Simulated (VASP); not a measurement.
# Driving VASP from ASE on Tl (Thallium)

Do ASE scripts that read Tl (Thallium) from different structure formats give one answer, and do several routes find one equilibrium volume? All runs use r2SCAN. Left out of this account: 1 further run (self-consistent run: a reference on another mesh). This is not the structure that Tl takes at ambient conditions. The start is a cell from a database of measured crystal structures.

Main program and level: VASP 6.6.1; r2SCAN; plane waves and PAW (Tl_d).

### 1. Set-up

The structure is cubic, space group Im-3m (No. 229). Conventional cell: a = 3.882 Å, b = 3.882 Å, c = 3.882 Å, α = 90.00°, β = 90.00°, γ = 90.00°. Nearest to Tl lie 8 Tl at 3.36 Å.

Coordinates:

```
Tl
1.0
    -1.94100    1.94100    1.94100
     1.94100   -1.94100    1.94100
     1.94100    1.94100   -1.94100
Tl
1
Direct
  0.00000 0.00000 0.00000
```

### 2. Self-consistent run (r2SCAN, through ASE)

A single point through ASE, with the structure typed into the script.

The input, run.py:

```python
import numpy as np
from ase.calculators.vasp import Vasp
from ase import Atoms
from ase.dft.bandgap import bandgap

atoms = Atoms(['Tl'],
              cell=[[-1.941, 1.941, 1.941], [1.941, -1.941, 1.941], [1.941, 1.941, -1.941]],
              scaled_positions=[[0.0, 0.0, 0.0]],
              pbc=True)

calc = Vasp(
    xc='r2scan',
    pp='PBE',
    prec='Accurate',
    encut=400,
    ediff=1e-06,
    nelm=100,
    ismear=-1,
    sigma=0.05,
    lreal=False,
    algo='Normal',
    lasph=True,
    nbands=12,
    lorbit=11,
    lwave=False,
    lcharg=False,
    kpar=2,
    isif=2,
    pp_version='64',
    setups={'Tl': '_d'},
    kpts=(14, 14, 14),
    gamma=True,
    txt='vasp.out',
)
atoms.calc = calc

print("energy (eV):", round(atoms.get_potential_energy(), 6))
print("Fermi level (eV):", round(calc.get_fermi_level(), 4))
print("forces (eV/A):")
print(np.round(atoms.get_forces(), 4))
print("stress (GPa, Voigt, tension positive):", np.round(atoms.get_stress() * 160.21766, 3))
gap, p1, p2 = bandgap(calc, direct=False)
print("gap on the mesh (eV):", round(gap, 4))
```

Potentials, in the order of the species: Tl_d (PBE family, release 64).

Started as:

```
$ export ASE_VASP_COMMAND="mpirun -np 2 vasp_std"
$ python run.py
```

Log:

```text
energy (eV): -53.172742
Fermi level (eV): 6.3703
forces (eV/A):
[[-0. -0. -0.]]
stress (GPa, Voigt, tension positive): [-0.84 -0.84 -0.84  0.    0.   -0.  ]
gap on the mesh (eV): 0.0
```

The job ended after 61 s (2 MPI ranks of AMD EPYC 7R43, shared host; peak memory 0.23 GiB; 2 min of CPU time).

The logs omit lines about the potential files and the build; timing stands in the text.

ASE turned this into the INCAR:

```
ENCUT = 400.000000
SIGMA = 0.050000
EDIFF = 1.00e-06
ALGO = Normal
METAGGA = R2SCAN
PREC = Accurate
ISIF = 2
ISMEAR = -1
KPAR = 2
LORBIT = 11
NBANDS = 12
NELM = 100
LASPH = .TRUE.
LCHARG = .FALSE.
LWAVE = .FALSE.
LREAL = .FALSE.
```

ASE turned this into the KPOINTS:

```
KPOINTS created by Atomic Simulation Environment
0
Gamma
14 14 14
0 0 0
```

VASP's own log, vasp.out:

```text
[banner, memory and clock lines left out]
running    2 mpi-ranks, on    1 nodes
 distrk:  each k-point on    1 cores,    2 groups
 distr:  one band on    1 cores,    1 groups

 POSCAR found type information on POSCAR Tl
 POSCAR found :  1 types and       1 ions
|                                                                             |
|               ----> ADVICE to this user running VASP <----                  |
|                                                                             |
|     You enforced a specific xc type in the INCAR file but a different       |
|     [... a line on the potential file left out ...]
|     I HOPE YOU KNOW WHAT YOU ARE DOING!                                     |
|                                                                             |

 LDA part: xc-table for (None), standard interpolation
 POSCAR, INCAR and KPOINTS ok, starting setup
 FFT: planning ... GRIDC
 FFT: planning ... GRID_SOFT
 FFT: planning ... GRID
 WAVECAR not read
 entering main loop
       N       E                     dE             d eps       ncg     rms          rms(c)
DAV:   1    -0.116782367586E+02   -0.11678E+02   -0.59529E+03  2728   0.774E+02
DAV:   2    -0.564577603094E+02   -0.44780E+02   -0.44017E+02  2876   0.190E+02
DAV:   3    -0.569561200162E+02   -0.49836E+00   -0.49771E+00  2968   0.182E+01
DAV:   4    -0.569586195850E+02   -0.24996E-02   -0.24995E-02  2892   0.152E+00
DAV:   5    -0.569586522799E+02   -0.32695E-04   -0.32695E-04  2848   0.165E-01    0.196E+00
DAV:   6    -0.531800112313E+02    0.37786E+01   -0.12239E+00  2588   0.116E+01    0.253E+00
DAV:   7    -0.531753373659E+02    0.46739E-02   -0.14060E-02  2840   0.112E+00    0.169E+00
DAV:   8    -0.531752590043E+02    0.78362E-04   -0.21371E-02  2644   0.133E+00    0.303E-01
DAV:   9    -0.531744112435E+02    0.84776E-03   -0.20341E-03  2720   0.432E-01    0.436E-02
DAV:  10    -0.531744263283E+02   -0.15085E-04   -0.58936E-04  2776   0.231E-01    0.499E-02
DAV:  11    -0.531744160515E+02    0.10277E-04   -0.11812E-05  2900   0.311E-02    0.352E-02
DAV:  12    -0.531744017828E+02    0.14269E-04   -0.64287E-05  2612   0.762E-02    0.193E-03
DAV:  13    -0.531744022080E+02   -0.42518E-06   -0.72889E-07  1860   0.850E-03
   1 F= -.53174402E+02 E0= -.53172742E+02  d E =-.332051E-02
```

OUTCAR, selected parts (step 2):

```text
ion  position               nearest neighbor table
   1  0.000  0.000  0.000-

  LATTYP: Found a body centered cubic cell.
 ALAT       =     3.8820000000

 Subroutine GETGRP returns: Found 48 space group operations
 (whereof 48 operations were pure point group operations)

The static configuration has the point symmetry O_h .

 Found    104 irreducible k-points:

   k-points           NKPTS =    104   k-points in BZ     NKDIM =    104   number of bands    NBANDS=     12

   dimension x,y,z NGX =    24 NGY =   24 NGZ =   24
   dimension x,y,z NGXF=    48 NGYF=   48 NGZF=   48

   ENCUT  =  400.0 eV  29.40 Ry    5.42 a.u.   5.48  5.48  5.48*2*pi/ulx,y,z

   NELECT =      13.0000    total number of electrons

 k-points in reciprocal lattice and weights: KPOINTS created by Atomic Simulation Env
   0.00000000  0.00000000  0.00000000       0.000
   0.07142857  0.00000000  0.00000000       0.004
   0.14285714  0.00000000  0.00000000       0.004
   0.21428571  0.00000000  0.00000000       0.004
   0.28571429  0.00000000  0.00000000       0.004
   0.35714286  0.00000000  0.00000000       0.004
   0.42857143  0.00000000  0.00000000       0.004
   0.50000000  0.00000000  0.00000000       0.002
   0.07142857  0.07142857  0.00000000       0.009
[...]
0.50000000  0.50000000  0.42857143       0.004
   0.50000000  0.50000000  0.50000000       0.000

 average (electrostatic) potential at core
       1 -89.3626

 E-fermi :   6.3703

 k-point     1 :       0.0000    0.0000    0.0000
  band No.  band energies     occupation
    ...
      2      -5.9104      2.00000
      3      -5.9104      2.00000
      4      -5.4855      2.00000
      5      -5.4855      2.00000
      6      -3.9888      2.00000
      7      17.2056      0.00000
      8      17.2056      0.00000
      9      17.2056      0.00000
     10      19.3109      0.00000
     11      19.3109      0.00000
    ...

 k-point     2 :       0.0714    0.0000    0.0000
  band No.  band energies     occupation
    ...
      2      -5.9034      2.00000
      3      -5.8781      2.00000
      4      -5.4952      2.00000
      5      -5.4857      2.00000
      6      -3.8710      2.00000
      7      15.9957      0.00000
      8      16.7727      0.00000
      9      16.9698      0.00000
     10      18.8199      0.00000
     11      19.1860      0.00000
    ...

 k-point     3 :       0.1429    0.0000    0.0000
  band No.  band energies     occupation
    ...
      2      -5.8926      2.00000
      3      -5.7863      2.00000
      4      -5.5196      2.00000
      5      -5.4863      2.00000
      6      -3.5111      2.00000
      7      13.6212      0.00000
      8      15.7924      0.00000
      9      16.3167      0.00000
     10      18.1830      0.00000
     11      18.9035      0.00000
    ...

  Total        0.1534186      0.1534186      0.1534186     -0.0000000      0.0000000     -0.0000000
  in kB        8.4033412      8.4033412      8.4033412     -0.0000000      0.0000000     -0.0000000
  external PRESSURE =       8.4033412 kB  Pullay stress =       0.0000000 kB

  energy-cutoff  :      400.00
  volume of cell :       29.25
      direct lattice vectors                 reciprocal lattice vectors
    -1.941000000  1.941000000  1.941000000     0.000000000  0.257599176  0.257599176
     1.941000000 -1.941000000  1.941000000     0.257599176  0.000000000  0.257599176
     1.941000000  1.941000000 -1.941000000     0.257599176  0.257599176  0.000000000

 POSITION                                       TOTAL-FORCE (eV/Angst)
 -----------------------------------------------------------------------------------
      0.00000      0.00000      0.00000        -0.000000     -0.000000     -0.000000
 -----------------------------------------------------------------------------------
    total drift:                               -0.000000      0.000000      0.000000

  FREE ENERGIE OF THE ION-ELECTRON SYSTEM (eV)
  ---------------------------------------------------
  free  energy   TOTEN  =       -53.1744022080 eV

  energy  without entropy=      -53.1710817024  energy(sigma->0) =      -53.17274196

 total charge
# of ion       s       p       d       tot
------------------------------------------
    1        1.189   0.394   9.624  11.207

[... 3 further parts left out ...]
```

This run has no spin polarisation. Its electron count is odd, so without a moment it is a metal by construction. The PAW data sets were made with PBE, which is usual practice but a small mismatch for other functionals.

Numbers from this step:

- SCF cycles: 13
- electrons: 13
- bands: 12
- irreducible k-points: 104
- symmetry operations: 48
- free energy (TOTEN): -53.1744 eV
- energy at zero smearing: -53.1727 eV
- Fermi energy: 6.370 eV
- pressure: 0.8403 GPa
- metallic: yes

The pressure is 0.84 GPa and the largest force 0.000 eV/Å, so the cell is not at a minimum at these settings.

### 3. A single point (r2SCAN, through ASE)

System of this step: Tl (Thallium). It takes space group Im-3m (No. 229, cubic). The conventional cell has a = 3.882 Å, b = 3.882 Å, c = 3.882 Å, α = 90.00°, β = 90.00°, γ = 90.00°. Nearest to Tl lie 8 Tl at 3.36 Å.

The single point through ASE, with the structure read from a CIF with its space group. The file expands to the conventional cell of 2 atoms, on a 6×6×6 mesh.

run.py, as its differences from that of step 2:

```diff
@@ -2,9 +2,6 @@
 from ase.calculators.vasp import Vasp
-from ase import Atoms
+from ase.io import read
 from ase.dft.bandgap import bandgap
 
-atoms = Atoms(['Tl'],
-              cell=[[-1.941, 1.941, 1.941], [1.941, -1.941, 1.941], [1.941, 1.941, -1.941]],
-              scaled_positions=[[0.0, 0.0, 0.0]],
-              pbc=True)
+atoms = read('Tl.cif')
 
@@ -22,3 +19,3 @@
     lasph=True,
-    nbands=12,
+    nbands=19,
     lorbit=11,
@@ -30,3 +27,3 @@
     setups={'Tl': '_d'},
-    kpts=(14, 14, 14),
+    kpts=(6, 6, 6),
     gamma=True,
```

The input, Tl.cif:

```cif
data_Tl
_cell_length_a 3.88200000
_cell_length_b 3.88200000
_cell_length_c 3.88200000
_cell_angle_alpha 90.00000000
_cell_angle_beta 90.00000000
_cell_angle_gamma 90.00000000
_space_group_name_H-M_alt 'Im-3m'
_space_group_name_Hall '-I 4 2 3'
_space_group_IT_number 229
loop_
_space_group_symop_operation_xyz
'x,y,z'
'-x,-y,-z'
'-y,x,z'
'y,-x,-z'
'-x,-y,z'
'x,y,-z'
'y,-x,z'
'-y,x,-z'
'x,-y,-z'
'-x,y,z'
'-y,-x,-z'
'y,x,z'
'-x,y,-z'
'x,-y,z'
'y,x,-z'
'-y,-x,z'
'z,x,y'
'-z,-x,-y'
'z,-y,x'
'-z,y,-x'
'z,-x,-y'
'-z,x,y'
'z,y,-x'
'-z,-y,x'
'-z,x,-y'
'z,-x,y'
'-z,-y,-x'
'z,y,x'
'-z,-x,y'
'z,x,-y'
'-z,y,x'
'z,-y,-x'
'y,z,x'
'-y,-z,-x'
'x,z,-y'
'-x,-z,y'
'-y,z,-x'
'y,-z,x'
'-x,z,y'
'x,-z,-y'
'-y,-z,x'
'y,z,-x'
'-x,-z,-y'
'x,z,y'
'y,-z,-x'
'-y,z,x'
'x,-z,y'
'-x,z,-y'
'x+1/2,y+1/2,z+1/2'
'-x+1/2,-y+1/2,-z+1/2'
'-y+1/2,x+1/2,z+1/2'
'y+1/2,-x+1/2,-z+1/2'
'-x+1/2,-y+1/2,z+1/2'
'x+1/2,y+1/2,-z+1/2'
'y+1/2,-x+1/2,z+1/2'
'-y+1/2,x+1/2,-z+1/2'
'x+1/2,-y+1/2,-z+1/2'
'-x+1/2,y+1/2,z+1/2'
'-y+1/2,-x+1/2,-z+1/2'
'y+1/2,x+1/2,z+1/2'
'-x+1/2,y+1/2,-z+1/2'
'x+1/2,-y+1/2,z+1/2'
'y+1/2,x+1/2,-z+1/2'
'-y+1/2,-x+1/2,z+1/2'
'z+1/2,x+1/2,y+1/2'
'-z+1/2,-x+1/2,-y+1/2'
'z+1/2,-y+1/2,x+1/2'
'-z+1/2,y+1/2,-x+1/2'
'z+1/2,-x+1/2,-y+1/2'
'-z+1/2,x+1/2,y+1/2'
'z+1/2,y+1/2,-x+1/2'
'-z+1/2,-y+1/2,x+1/2'
'-z+1/2,x+1/2,-y+1/2'
'z+1/2,-x+1/2,y+1/2'
'-z+1/2,-y+1/2,-x+1/2'
'z+1/2,y+1/2,x+1/2'
'-z+1/2,-x+1/2,y+1/2'
'z+1/2,x+1/2,-y+1/2'
'-z+1/2,y+1/2,x+1/2'
'z+1/2,-y+1/2,-x+1/2'
'y+1/2,z+1/2,x+1/2'
'-y+1/2,-z+1/2,-x+1/2'
'x+1/2,z+1/2,-y+1/2'
'-x+1/2,-z+1/2,y+1/2'
'-y+1/2,z+1/2,-x+1/2'
'y+1/2,-z+1/2,x+1/2'
'-x+1/2,z+1/2,y+1/2'
'x+1/2,-z+1/2,-y+1/2'
'-y+1/2,-z+1/2,x+1/2'
'y+1/2,z+1/2,-x+1/2'
'-x+1/2,-z+1/2,-y+1/2'
'x+1/2,z+1/2,y+1/2'
'y+1/2,-z+1/2,-x+1/2'
'-y+1/2,z+1/2,x+1/2'
'x+1/2,-z+1/2,y+1/2'
'-x+1/2,z+1/2,-y+1/2'
loop_
_atom_site_label
_atom_site_type_symbol
_atom_site_symmetry_multiplicity
_atom_site_Wyckoff_symbol
_atom_site_fract_x
_atom_site_fract_y
_atom_site_fract_z
_atom_site_occupancy
Tl1 Tl 2 a 0.0000000000 0.0000000000 0.0000000000 1
```

Log:

```text
energy (eV): -106.345135
Fermi level (eV): 6.29
forces (eV/A):
[[ 0. -0.  0.]
 [-0.  0. -0.]]
stress (GPa, Voigt, tension positive): [-0.859 -0.859 -0.859 -0.    -0.     0.   ]
gap on the mesh (eV): 0.0
```

Wall time 36 s (2 MPI ranks); peak memory 0.25 GiB; 68 s of CPU time.

ASE turned this into the INCAR:

```
ENCUT = 400.000000
SIGMA = 0.050000
EDIFF = 1.00e-06
ALGO = Normal
METAGGA = R2SCAN
PREC = Accurate
ISIF = 2
ISMEAR = -1
KPAR = 2
LORBIT = 11
NBANDS = 19
NELM = 100
LASPH = .TRUE.
LCHARG = .FALSE.
LWAVE = .FALSE.
LREAL = .FALSE.
```

The KPOINTS that ASE wrote:

```
KPOINTS created by Atomic Simulation Environment
0
Gamma
6 6 6
0 0 0
```

VASP's own log, vasp.out:

```text
[banner, memory and clock lines left out]
running    2 mpi-ranks, on    1 nodes
 distrk:  each k-point on    1 cores,    2 groups
 distr:  one band on    1 cores,    1 groups

 POSCAR found type information on POSCAR Tl
 POSCAR found :  1 types and       2 ions
 [... a notice as in an earlier step ...]

 LDA part: xc-table for (None), standard interpolation
 POSCAR, INCAR and KPOINTS ok, starting setup
 FFT: planning ... GRIDC
 FFT: planning ... GRID_SOFT
 FFT: planning ... GRID
 WAVECAR not read
 entering main loop
       N       E                     dE             d eps       ncg     rms          rms(c)
DAV:   1     0.384096465082E+01    0.38410E+01   -0.12516E+04   776   0.106E+03
DAV:   2    -0.111913542812E+03   -0.11575E+03   -0.11386E+03   820   0.253E+02
DAV:   3    -0.113907482976E+03   -0.19939E+01   -0.19852E+01   853   0.304E+01
DAV:   4    -0.113920330009E+03   -0.12847E-01   -0.12846E-01   835   0.275E+00
DAV:   5    -0.113920534036E+03   -0.20403E-03   -0.20403E-03   845   0.338E-01    0.279E+00
DAV:   6    -0.106363265781E+03    0.75573E+01   -0.26740E+00   775   0.147E+01    0.358E+00
DAV:   7    -0.106354461109E+03    0.88047E-02   -0.26850E-02   802   0.128E+00    0.252E+00
DAV:   8    -0.106353579867E+03    0.88124E-03   -0.53535E-02   778   0.178E+00    0.471E-01
DAV:   9    -0.106351749458E+03    0.18304E-02   -0.49186E-03   793   0.558E-01    0.592E-02
DAV:  10    -0.106351765780E+03   -0.16322E-04   -0.11971E-03   808   0.279E-01    0.585E-02
DAV:  11    -0.106351757966E+03    0.78143E-05   -0.24884E-05   802   0.328E-02    0.422E-02
DAV:  12    -0.106351736031E+03    0.21934E-04   -0.10429E-04   784   0.819E-02    0.236E-03
DAV:  13    -0.106351736649E+03   -0.61814E-06   -0.13500E-06   605   0.934E-03
   1 F= -.10635174E+03 E0= -.10634514E+03  d E =-.132024E-01
```

From OUTCAR (step 3):

```text
  LATTYP: Found a simple cubic cell.
 ALAT       =     3.8820000000

The static configuration has the point symmetry O_h .

 Found     20 irreducible k-points:

   k-points           NKPTS =     20   k-points in BZ     NKDIM =     20   number of bands    NBANDS=     19

   dimension x,y,z NGX =    28 NGY =   28 NGZ =   28
   dimension x,y,z NGXF=    56 NGYF=   56 NGZF=   56

   ENCUT  =  400.0 eV  29.40 Ry    5.42 a.u.   6.33  6.33  6.33*2*pi/ulx,y,z

   NELECT =      26.0000    total number of electrons

 E-fermi :   6.2900

 k-point     1 :       0.0000    0.0000    0.0000
  band No.  band energies     occupation
    ...
      8      -5.2734      2.00000
      9      -5.2734      2.00000
     10      -5.2734      2.00000
     11      -3.9888      2.00000
     12       4.4589      2.00000
     13       7.7847      0.00000
     14       7.7847      0.00000
     15       7.7847      0.00000
     16      13.1938      0.00000
     17      13.1938      0.00000
    ...

 k-point     2 :       0.1667    0.0000    0.0000
  band No.  band energies     occupation
    ...
      8      -5.3414      2.00000
      9      -5.3414      2.00000
     10      -5.3168      2.00000
     11      -3.6666      2.00000
     12       3.2537      2.00000
     13       8.0271      0.00000
     14       8.2123      0.00000
     15       8.2123      0.00000
     16      13.3636      0.00000
     17      14.8441      0.00000
    ...

  Total        0.3136646      0.3136646      0.3136646      0.0000000      0.0000000      0.0000000
  in kB        8.5903243      8.5903243      8.5903243      0.0000000      0.0000000      0.0000000
  external PRESSURE =       8.5903243 kB  Pullay stress =       0.0000000 kB

  energy-cutoff  :      400.00
  volume of cell :       58.50
      direct lattice vectors                 reciprocal lattice vectors
     3.882000000  0.000000000  0.000000000     0.257599176  0.000000000  0.000000000
     0.000000000  3.882000000  0.000000000     0.000000000  0.257599176  0.000000000
     0.000000000  0.000000000  3.882000000     0.000000000  0.000000000  0.257599176

 POSITION                                       TOTAL-FORCE (eV/Angst)
 -----------------------------------------------------------------------------------
      0.00000      0.00000      0.00000         0.000000     -0.000000      0.000000
      1.94100      1.94100      1.94100        -0.000000      0.000000     -0.000000
 -----------------------------------------------------------------------------------
    total drift:                                0.000000      0.000000      0.000000

  FREE ENERGIE OF THE ION-ELECTRON SYSTEM (eV)
  ---------------------------------------------------
  free  energy   TOTEN  =      -106.3517366495 eV

  energy  without entropy=     -106.3385342834  energy(sigma->0) =     -106.34513547

 total charge
# of ion       s       p       d       tot
------------------------------------------
    1        1.189   0.394   9.625  11.207
    2        1.189   0.394   9.625  11.207
--------------------------------------------------
tot          2.377   0.787  19.249  22.413

[... 1 part as in an earlier step ...]

[... 7 further parts left out ...]
```

The k-mesh is coarse for a metal.

Numbers from this step:

```yaml
electrons: 26
bands: 19
irreducible_k_points: 20
free_energy_toten: -106.3517 eV
energy_at_zero_smearing: -106.3451 eV
fermi_energy: 6.29 eV
pressure: 0.8590 GPa
```

The energy lies +0.17 meV an atom from the first script, since this cell and mesh sample the zone at other points.

(Part 1 of 3 ends here.)

[Lines on the potential files, build, host, timing and source positions are cut from VASP's logs without a mark.]

[Logs are printed without paths, hosts, clocks, repeated set-up lines and the standing remarks that a program may print on its own settings, such as how far it seeks lower states.]

[Hosts, paths, dates, database ids (printed as entryN), source tags and the programs' standing remarks are cut or masked in the printed files.]

[A measured line is paired with the nearest computed mode of its activity, which favours agreement.]

[In band tables of VASP the shares of atoms and orbitals are scaled to a sum of 1 inside the atoms' spheres.]
